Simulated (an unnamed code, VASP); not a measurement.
**Cross-check of InH between VASP and the unnamed code**

Wanted: the spread between two codes on one cell, functional and k mesh. The cell is generated by rule, not measured, and may not be a known phase. The cell is taken from a series of runs on this material, whose earlier steps may have relaxed, scaled, displaced or heated it; both programs get it as it stands.

Main program and level: unnamed code; plane waves, with VASP 6.6.1 beside it; PBEsol.

The structure was built from a prototype and need not be the compound's stable phase.

### Step 1. The structure

Symmetry: P2_1, No. 4, monoclinic system. Conventional cell: a = 3.260 Å, b = 6.827 Å, c = 8.626 Å, α = 90.00°, β = 100.89°, γ = 90.00°. In has 1 H at 2.02 Å nearest. Nearest to In lie 2 H at 2.02 to 2.25 Å. Nearest to H lie 1 In at 2.02 Å. Nearest to H lie 2 In at 2.02 to 2.25 Å. Farther neighbours are not listed.

### Step 2. The unnamed code: single point, PBEsol, pair 1

The unnamed code runs on its default PAW (the set named soft_2) files.

With cell and atoms fixed, the geometry can't cause a difference; cores, projectors, grids and the points listed under the comparison can.

Input file input.yaml:

```yaml
crystal:
  lattice:
    - [-3.2601836778, 0.0, 0.0]
    - [0.0, 0.0, -6.8269828696]
    - [-1.6300918388, -8.4702056579, 0.0]
  atoms:
    - { symbol: In, position: [0.7777185129, 0.9603661529, 0.4444444444] }
    - { symbol: In, position: [0.4444772939, 0.9603661529, 0.1111111111] }
    - { symbol: In, position: [0.1111375244, 0.9603661529, 0.7777777778] }
    - { symbol: In, position: [0.2221893728, 0.4603661529, 0.5555555556] }
    - { symbol: In, position: [0.8889481538, 0.4603661529, 0.2222222222] }
    - { symbol: In, position: [0.5555291389, 0.4603661529, 0.8888888889] }
    - { symbol: H, position: [0.7607230803, 0.6646338471, 0.4444444444] }
    - { symbol: H, position: [0.4185561574, 0.6646338471, 0.1111111111] }
    - { symbol: H, position: [0.1540534769, 0.6646338471, 0.7777777778] }
    - { symbol: H, position: [0.2481104891, 0.1646338471, 0.5555555556] }
    - { symbol: H, position: [0.9059436095, 0.1646338471, 0.2222222222] }
    - { symbol: H, position: [0.5126135073, 0.1646338471, 0.8888888889] }
kpoints:
  mp_grid: { grid: [12, 6, 12] }
hamiltonian:
  xc: pbesol
scf:
  occupations: { method: methfessel_paxton, width: 0.2 }
output:
  forces: true
  stress: true
  eigenvalues: true
```

The run is started by

```
dft run input.yaml --threads 4 --pin off --max-ram 7168MiB --backend cpu --events-out ev --progress --plain --runs-dir out
```

Numbers of over 12 decimals in the logs are rounded to 6 here.

What it wrote:

```text
Engine: dft, aarch64-unknown-linux-gnu
Pseudopotentials: kind: paw
Pseudopotential: In, paw, valence charge 13, recommended cutoff 420 eV (normal), In.paw
Pseudopotential: H, paw, valence charge 1, recommended cutoff 420 eV (normal), H.paw
Functional definition: PBEsol
  exchange = pbesol_x
  correlation = pbesol_c
Crystal: 12 atoms, lattice volume = 188.523 Å³
Basis set: ecut = 420 eV, 3711 PW (Γ), exchange–correlation on 48×96×120 points (8 copies of the dense FFT grid, shifted against one another)
Bands: 54, of which v1, the nominal top of the filled ones, is band 42 counted from 1 (41 counted from 0)
Symmetry: 2 space group operations
Space group: P21 (ITA 4), of the structure as read, at distance tolerance 5.7e-5 Å
k-points: 296 of 864 (time reversal used)
Non-local potential: In, projectors of the file, l = 0: 2, l = 1: 2, l = 2: 2, l = 3: 2
Non-local potential: H, projectors of the file, l = 0: 2, l = 1: 1
PAW form: soft (Blöchl's): semilocal exchange-correlation on the pseudo side does not see the compensation charge
PAW frozen core: In, regenerated for the run's functional, and the local potential with it (the file was generated under x = pbe(κ = 0.804, μ = 0.219515), c = pbe(β = 0.066725))
PAW one-centre angular grid: In, 590 points (default); XC on 64 Gauss nodes
PAW one-centre angular grid: H, 110 points (default); XC on 64 Gauss nodes
Initial density: superposition of atomic densities (neutral atoms: chi_scale 0, normalization atom), corrected by the library's trained network
Initial wavefunctions: pseudopotential atomic-orbital guess
Functional: x = pbesol(κ = 0.804, μ = 0.123457), c = pbesol(β = 0.046)
SCF iter   1: F=—  HF=-33241.398315 eV  |F-HF|=—  |Δ(HF+E_count)|=         —  Δρ=8.27e-3  dr2=1.24e-1  ethr=1.77e-3  ⟨swp⟩=6.6  Hψ=65032  notcnv=0
preconditioner: auto → Kerker (q_TF=auto, 2.384 Å⁻¹)  [metal: Δε(μ)=0.004 eV  Ē_g=14.780 eV  σ=0.200 eV  W_gap=0.02  n_scr=42 (ndim 8)  ℏωp=24.8 eV  f_vac=0.000  D(μ)=3.78/eV (n_scr^D=16)]
SCF iter   2: F=—  HF=-33241.360974 eV  |F-HF|=—  |Δ(HF+E_count)|=   3.73e-2  S|Δr|=    0.00e0  Δρ=4.08e-3  dr2=3.43e-2  ethr=1.47e-4  ⟨swp⟩=1.0  Hψ=18648  notcnv=0
SCF iter   3: F=—  HF=-33241.350394 eV  |F-HF|=—  |Δ(HF+E_count)|=   1.06e-2  S|Δr|=    0.00e0  Δρ=7.50e-4  dr2=7.94e-4  ethr=4.09e-5  ⟨swp⟩=3.0  Hψ=28012  notcnv=0
SCF iter   4: F=—  HF=-33241.350454 eV  |F-HF|=—  |Δ(HF+E_count)|=   5.97e-5  S|Δr|=    0.00e0  Δρ=3.06e-4  dr2=1.88e-4  ethr=9.45e-7  ⟨swp⟩=2.0  Hψ=27076  notcnv=0
SCF iter   5: F=—  HF=-33241.350414 eV  |F-HF|=—  |Δ(HF+E_count)|=   3.97e-5  S|Δr|=    0.00e0  Δρ=1.17e-4  dr2=2.81e-5  ethr=2.23e-7  ⟨swp⟩=2.0  Hψ=27096  notcnv=0
SCF iter   6: F=—  HF=-33241.350415 eV  |F-HF|=—  |Δ(HF+E_count)|=   6.92e-7  S|Δr|=    0.00e0  Δρ=2.13e-5  dr2=1.09e-6  ethr=3.35e-8  ⟨swp⟩=2.0  Hψ=27069  notcnv=0
SCF iter   7: F=-33241.350415 eV  HF=-33241.350415 eV  |F-HF|=1.37e-8  |Δ(HF+E_count)|=   1.09e-7  S|Δr|=    0.00e0  Δρ=4.71e-6  dr2=5.59e-8  ethr=1.19e-10  ⟨swp⟩=8.5  Hψ=81571  notcnv=0
SCF 1 converged in 7 iterations: F = -33241.350415 eV  dr2 = 5.59e-8
  greatest PAW one-centre occupation: 0.982 electrons in one spin orbital (limit 2), on the In atom at site 0 (counted from 0), in its partial waves of l = 2
SCF converged after 7 iterations
Stability not checked: this state was not tested for a lower state beside it, because cold or Methfessel-Paxton smearing, or corrected tetrahedra, fill the levels in a way that the test cannot read (fill_not_monotonic; see scf.lower_state_search)
Free energy (F): -33241.350415 eV
Harris-Foulkes:  -33241.350415 eV  (|F-HF|=1.37e-8)
Internal energy: -33241.352037 eV  (E = F + TS)
E sigma→0 (E₀):  -33241.350820 eV
Entropy (-TS):   0.001622 eV (0.135 meV/atom)
Fermi energy:    8.476746 eV
Step filling:    the computed levels leave a gap of 0.0008 eV = 0.0 smearing widths at the electron count; against every level under it full and every level over it empty, smearing changes F+E_penalty+E_count by +1.584 meV and its σ→0 estimate by +1.178 meV
--- Per-component energies (eV) ---
  E_band       = -266.563934
  E_kinetic    = 1526.393417
  E_local      = -7049.189154  (includes V_loc(G=0)·N_el)
  E_nonlocal   = 2213.407569
  E_hartree    = 2754.181238
  E_xc         = -1335.015686
  E_vxc        = -668.749309  (∫ρ·V_xc dr)
  E_paw        = -24492.306652  (= ΣΔE_a)
  E_vpaw       = -1796.783062  (= ΣTr[D̂ρ^β])
  E_aug_tail   = -0.005844  (compensation charges beyond the density's cutoff)
  E_ewald      = -6860.232340
  E_core_change = 1.415415  (= ΣΔE_core)
  E_smearing   = 0.001622  (= −TS)
  E_closure    = -0.000000  (closes the sum)
  Σ components = -33241.350415   (vs F -33241.350415, Δ=0.00e0)
--- Forces (eV/Å), atoms counted from 1 ---
  atom   1  In     0.01862016     0.00689983    -0.00007655
  atom   2  In    -0.01278385    -0.00765983    -0.00658043
  atom   3  In    -0.00124835     0.00228453    -0.00333740
  atom   4  In     0.01278385     0.00765983    -0.00658043
  atom   5  In    -0.01862016    -0.00689983    -0.00007655
  atom   6  In     0.00124835    -0.00228453    -0.00333740
  atom   7  H      0.06950985    -0.00572536     0.00871577
  atom   8  H      0.09005545    -0.00094695     0.00534422
  atom   9  H     -0.15171769    -0.01101495    -0.00411314
  atom  10  H     -0.09005545     0.00094695     0.00534422
  atom  11  H     -0.06950985     0.00572536     0.00871577
  atom  12  H      0.15171769     0.01101495    -0.00411314
  max |Σ_I F_I| component: 9.51e-5 eV/Å
--- Stress (GPa, compression-positive) ---
       -0.248287       0.001097      -0.000000
        0.001097      -0.397209      -0.000000
       -0.000000      -0.000000       1.145595
  P = ⅓ Tr σ = 0.1667 GPa (1.667 kbar)
--- Band table (eV; the first three rows and the last of 296) ---
  k-point 0: bands = [... 38 lower, 4.2027, 8.0306, 8.0318, 9.9053, 9.9135, 10.5003, 10.9966, 10.9978, ... 8 higher]
  k-point 1: bands = [... 38 lower, 4.4550, 7.5116, 8.6070, 9.4570, 10.2879, 10.4162, 10.5058, 11.6665, ... 8 higher]
  k-point 2: bands = [... 38 lower, 4.7259, 7.0880, 8.9328, 9.2002, 9.9400, 10.5182, 10.6197, 12.3913, ... 8 higher]
  k-point 295: bands = [... 38 lower, 6.3047, 6.3047, 6.6154, 6.6154, 9.4976, 9.4976, 9.6162, 9.6162, ... 8 higher]
```

The job ended after 60 s (4 threads of Arm Neoverse V2, shared host; peak memory 2 GiB).

The run ends at a pressure of 0.17 GPa, with forces up to 0.15 eV/Å.

### Step 3. VASP: single point, PBEsol, pair 1

The same cell, functional, mesh and smearing now go to VASP, with its own data sets.

Lines of VASP's logs that name or quote its potential files are left out.

Input file INCAR:

```
SYSTEM = InH
PREC = Accurate
ENCUT = 500
EDIFF = 1E-06
NELM = 120
ISMEAR = 1
SIGMA = 0.2
LREAL = .FALSE.
ALGO = Normal
GGA = PS
NBANDS = 54
LORBIT = 11
LWAVE = .FALSE.
LCHARG = .FALSE.
ISIF = 2
LASPH = .TRUE.
GGA_COMPAT = .FALSE.
KPAR = 2
```

Input file POSCAR:

```
InH
1.0
   -3.2601836778      0.0000000000      0.0000000000
    0.0000000000      0.0000000000     -6.8269828696
   -1.6300918388     -8.4702056579      0.0000000000
In H
6 6
Direct
    0.7777185129      0.9603661529      0.4444444444
    0.4444772939      0.9603661529      0.1111111111
    0.1111375261      0.9603661529      0.7777777778
    0.2221893728      0.4603661529      0.5555555556
    0.8889481538      0.4603661529      0.2222222222
    0.5555291406      0.4603661529      0.8888888888
    0.7607230688      0.6646338471      0.4444444444
    0.4185561675      0.6646338471      0.1111111111
    0.1540533182      0.6646338471      0.7777777778
    0.2481104992      0.1646338471      0.5555555556
    0.9059435980      0.1646338471      0.2222222222
    0.5126133486      0.1646338471      0.8888888888
```

Input file KPOINTS:

```
Automatic mesh
0
Gamma
12 6 12
0 0 0
```

The projector-augmented-wave data sets are In_d and H (PBE family, release 64).

The run is started by

```
mpirun -np 2 vasp_std
```

What it wrote:

```text
[banner, memory and clock lines left out]
running    2 mpi-ranks, on    1 nodes
 distrk:  each k-point on    1 cores,    2 groups
 distr:  one band on    1 cores,    1 groups

 POSCAR found type information on POSCAR InH
 POSCAR found :  2 types and      12 ions
|                                                                             |
|               ----> ADVICE to this user running VASP <----                  |
|                                                                             |
|     You enforced a specific xc type in the INCAR file but a different       |
|     [... a line on the potential file left out ...]
|     I HOPE YOU KNOW WHAT YOU ARE DOING!                                     |
|                                                                             |

 LDA part: xc-table for (Slater+PW92), standard interpolation
 POSCAR, INCAR and KPOINTS ok, starting setup
 FFT: planning ... GRIDC
 FFT: planning ... GRID_SOFT
 FFT: planning ... GRID
 WAVECAR not read
 entering main loop
       N       E                     dE             d eps       ncg     rms          rms(c)
DAV:   1     0.869431675434E+03    0.86943E+03   -0.38061E+04 32004   0.201E+03
DAV:   2     0.824213939391E+02   -0.78701E+03   -0.76906E+03 31968   0.518E+02
DAV:   3    -0.272940864058E+02   -0.10972E+03   -0.10709E+03 34828   0.207E+02
DAV:   4    -0.338294892405E+02   -0.65354E+01   -0.64764E+01 37946   0.537E+01
DAV:   5    -0.340605365086E+02   -0.23105E+00   -0.23097E+00 43678   0.902E+00    0.862E+00
DAV:   6    -0.328483410914E+02    0.12122E+01   -0.15013E+00 42120   0.104E+01    0.437E+00
DAV:   7    -0.327004738888E+02    0.14787E+00   -0.13789E+00 45396   0.553E+00    0.108E+00
DAV:   8    -0.326946661825E+02    0.58077E-02   -0.15191E-01 38494   0.272E+00    0.594E-01
DAV:   9    -0.326957962211E+02   -0.11300E-02   -0.88034E-03 46714   0.656E-01    0.491E-01
DAV:  10    -0.326958353166E+02   -0.39096E-04   -0.11373E-03 48406   0.284E-01    0.167E-01
DAV:  11    -0.326956709008E+02    0.16442E-03   -0.93085E-04 40242   0.312E-01    0.162E-01
DAV:  12    -0.326956801062E+02   -0.92054E-05   -0.12131E-04 35630   0.867E-02    0.440E-02
DAV:  13    -0.326956806790E+02   -0.57279E-06   -0.60313E-06 34614   0.226E-02
   1 F= -.32695681E+02 E0= -.32696179E+02  d E =0.149568E-02
```

From OUTCAR (step 3):

```text
ion  position               nearest neighbor table
   1  0.778  0.960  0.444-   7 2.02  10 2.28  11 2.34  10 2.40   2 3.26   3 3.26   3 3.26   2 3.26
                             4 3.90   4 3.90   5 3.90   5 3.90   4 3.90   4 3.90
   2  0.444  0.960  0.111-   8 2.02  11 2.30  12 2.35  11 2.38   1 3.26   3 3.26   3 3.26   1 3.26
                             5 3.90   5 3.90   6 3.90   6 3.90   5 3.90   5 3.90
   3  0.111  0.960  0.778-   9 2.02  12 2.25  10 2.34  12 2.44   1 3.26   2 3.26   2 3.26   1 3.26
                             6 3.90   6 3.90   4 3.90   4 3.90   6 3.90   6 3.90
   4  0.222  0.460  0.556-  10 2.02   7 2.30   9 2.35   7 2.38   5 3.26   6 3.26   6 3.26   5 3.26
                             1 3.90   1 3.90   3 3.90   3 3.90   1 3.90   1 3.90
   5  0.889  0.460  0.222-  11 2.02   8 2.28   7 2.34   8 2.40   4 3.26   6 3.26   6 3.26   4 3.26
                             2 3.90   2 3.90   1 3.90   1 3.90   2 3.90   2 3.90
   6  0.556  0.460  0.889-  12 2.02   9 2.25   8 2.34   9 2.44   5 3.26   4 3.26   4 3.26   5 3.26
                             3 3.90   3 3.90   2 3.90   2 3.90   3 3.90   3 3.90
   7  0.761  0.665  0.444-   1 2.02   4 2.30   5 2.34   4 2.38
   8  0.419  0.665  0.111-   2 2.02   5 2.28   6 2.34   5 2.40
   9  0.154  0.665  0.778-   3 2.02   6 2.25   4 2.35   6 2.44
  10  0.248  0.165  0.556-   4 2.02   1 2.28   3 2.34   1 2.40
  11  0.906  0.165  0.222-   5 2.02   2 2.30   1 2.34   2 2.38
  12  0.513  0.165  0.889-   6 2.02   3 2.25   2 2.35   3 2.44

  LATTYP: Found a base centered orthorhombic cell.
 ALAT       =     3.2601836778
 B/A-ratio  =     5.1961524227
 C/A-ratio  =     2.0940485397

 Subroutine GETGRP returns: Found  2 space group operations
 (whereof  1 operations were pure point group operations)

The static configuration has the point symmetry C_1 .
 The point group associated with its full space group is C_2 .

 Found    296 irreducible k-points:

   k-points           NKPTS =    296   k-points in BZ     NKDIM =    296   number of bands    NBANDS=     54

   dimension x,y,z NGX =    24 NGY =   50 NGZ =   64
   dimension x,y,z NGXF=    48 NGYF=  100 NGZF=  128

   ENCUT  =  500.0 eV  36.75 Ry    6.06 a.u.   5.94 12.45 15.73*2*pi/ulx,y,z

   NELECT =      84.0000    total number of electrons

 k-points in reciprocal lattice and weights: Automatic mesh
   0.00000000  0.00000000  0.00000000       0.001
   0.08333333  0.00000000  0.00000000       0.002
   0.08333333  0.00000000  0.08333333       0.002
   0.16666667  0.00000000  0.00000000       0.002
   0.16666667  0.00000000  0.16666667       0.002
   0.25000000  0.00000000 -0.00000000       0.002
   0.25000000  0.00000000  0.25000000       0.002
   0.33333333  0.00000000  0.00000000       0.002
   0.33333333  0.00000000  0.33333333       0.002
[...]
0.00000000  0.33333333  0.50000000       0.002
   0.00000000  0.50000000  0.50000000       0.001

 average (electrostatic) potential at core
       1 -94.9978       2 -95.0004       3 -95.0004       4 -95.0004       5 -94.9978
       6 -95.0004       7 -30.3985       8 -30.3987       9 -30.3964      10 -30.3987
      11 -30.3986      12 -30.3964

 E-fermi :   6.1235

 k-point     1 :       0.0000    0.0000    0.0000
  band No.  band energies     occupation
    ...
     37       0.8749      2.00000
     38       1.8467      2.00000
     39       1.8521      2.00000
     40       5.6767      2.00699
     41       5.6778      2.00714
     42       7.5511     -0.00000
     43       7.5593     -0.00000
     44       8.1501     -0.00000
     45       8.6444     -0.00000
     46       8.6457     -0.00000
    ...

 k-point     2 :       0.0833    0.0000    0.0000
  band No.  band energies     occupation
    ...
     37       1.1016      2.00000
     38       1.8034      2.00000
     39       2.0538      2.00000
     40       5.5073      2.00012
     41       6.0506      1.57360
     42       7.3135     -0.00000
     43       7.6677     -0.00000
     44       8.1345     -0.00000
     45       8.3269     -0.00000
     46       8.9210     -0.00000
    ...

 k-point     3 :       0.0833    0.0000    0.0833
  band No.  band energies     occupation
    ...
     37       1.1015      2.00000
     38       1.8034      2.00000
     39       2.0539      2.00000
     40       5.5073      2.00012
     41       6.0506      1.57371
     42       7.3138     -0.00000
     43       7.6652     -0.00000
     44       8.1445     -0.00000
     45       8.3175     -0.00000
     46       8.9237     -0.00000
    ...

  Total       -0.4365072     -0.6145944      1.1822200      0.0011218      0.0000000      0.0000000
  in kB       -3.7096864     -5.2231722     10.0471765      0.0095339      0.0000000      0.0000000
  external PRESSURE =       0.3714393 kB  Pullay stress =       0.0000000 kB

  energy-cutoff  :      500.00
  volume of cell :      188.52
      direct lattice vectors                 reciprocal lattice vectors
    -3.260183678  0.000000000  0.000000000    -0.306731184  0.059030444  0.000000000
     0.000000000  0.000000000 -6.826982870     0.000000000  0.000000000 -0.146477590
    -1.630091839 -8.470205658  0.000000000     0.000000000 -0.118060888  0.000000000

 POSITION                                       TOTAL-FORCE (eV/Angst)
 -----------------------------------------------------------------------------------
     -3.25999     -3.76454     -6.55640         0.019084      0.006520     -0.000286
     -1.63020     -0.94113     -6.55640        -0.012715     -0.007623     -0.006769
     -1.63018     -6.58794     -6.55640        -0.000971      0.002337     -0.003612
     -1.62998     -4.70567     -3.14291         0.012715      0.007623     -0.006769
     -3.26038     -1.88227     -3.14291        -0.019084     -0.006520     -0.000286
     -3.26010     -7.52907     -3.14291         0.000971     -0.002337     -0.003612
     -3.20458     -3.76454     -4.53744         0.069513     -0.005666      0.008911
     -1.54569     -0.94113     -4.53744         0.090018     -0.000909      0.005584
     -1.77009     -6.58794     -4.53744        -0.151690     -0.011118     -0.003827
     -1.71449     -4.70567     -1.12395        -0.090018      0.000909      0.005584
     -3.31579     -1.88227     -1.12395        -0.069513      0.005666      0.008911
     -3.12018     -7.52907     -1.12395         0.151690      0.011118     -0.003827
 -----------------------------------------------------------------------------------
    total drift:                               -0.000001     -0.000004     -0.001310

  FREE ENERGIE OF THE ION-ELECTRON SYSTEM (eV)
  ---------------------------------------------------
  free  energy   TOTEN  =       -32.6956806790 eV

  energy  without entropy=      -32.6971763582  energy(sigma->0) =      -32.69617924

 total charge
# of ion       s       p       d       tot
------------------------------------------
    1        0.984   0.512   9.866  11.362
    2        0.985   0.510   9.866  11.361
    3        0.983   0.512   9.866  11.361
    4        0.985   0.510   9.866  11.361
    5        0.984   0.512   9.866  11.362
    6        0.983   0.512   9.866  11.361
    7        0.457   0.011   0.000   0.468
    8        0.457   0.011   0.000   0.469
    9        0.458   0.011   0.000   0.469
   10        0.457   0.011   0.000   0.469
   11        0.457   0.011   0.000   0.468
   12        0.458   0.011   0.000   0.469
--------------------------------------------------
tot          8.649   3.134  59.196  70.979

[... 3 further parts left out ...]
```

The run ends at a pressure of 0.04 GPa, with forces up to 0.15 eV/Å.

### Step 4. Comparison

Known differences besides the potentials themselves: the cutoff is 420 eV in the unnamed code and 500 eV in VASP; the unnamed code makes its cores anew for this functional, VASP keeps those of its PBE data sets. Total energies have different zeros and are not compared.

The two programs side by side:

| quantity | unnamed code | VASP | difference |
| --- | --- | --- | --- |
| pressure (GPa) | 0.17 | 0.04 | +0.13 |

Forces on 9 of the 12 atoms, those with the largest forces and the largest differences (eV/Å; atoms numbered as in POSCAR):

| atom | unnamed code x, y, z | VASP x, y, z |
| --- | --- | --- |
| In1 | 0.019, 0.007, 0.000 | 0.019, 0.007, 0.000 |
| In5 | -0.019, -0.007, 0.000 | -0.019, -0.007, 0.000 |
| In6 | 0.001, -0.002, -0.003 | 0.001, -0.002, -0.004 |
| H7 | 0.070, -0.006, 0.009 | 0.070, -0.006, 0.009 |
| H8 | 0.090, -0.001, 0.005 | 0.090, -0.001, 0.006 |
| H9 | -0.152, -0.011, -0.004 | -0.152, -0.011, -0.004 |
| H10 | -0.090, 0.001, 0.005 | -0.090, 0.001, 0.006 |
| H11 | -0.070, 0.006, 0.009 | -0.070, 0.006, 0.009 |
| H12 | 0.152, 0.011, -0.004 | 0.152, 0.011, -0.004 |

The forces differ by 0.2 meV/Å r.m.s., which is 0.5 % of the r.m.s. force of 0.045 eV/Å (both taken over all components).

[end of part 1 of 2]

[Lines on the potential files, build, host, timing and source positions are cut from VASP's logs without a mark.]

[Logs are printed without paths, hosts, clocks, repeated set-up lines and the standing remarks that a program may print on its own settings, such as how far it seeks lower states.]

[Hosts, paths, dates, database ids (printed as entryN), source tags and the programs' standing remarks are cut or masked in the printed files.]

[VASP runs that did not converge can be left out without a line of their own.]
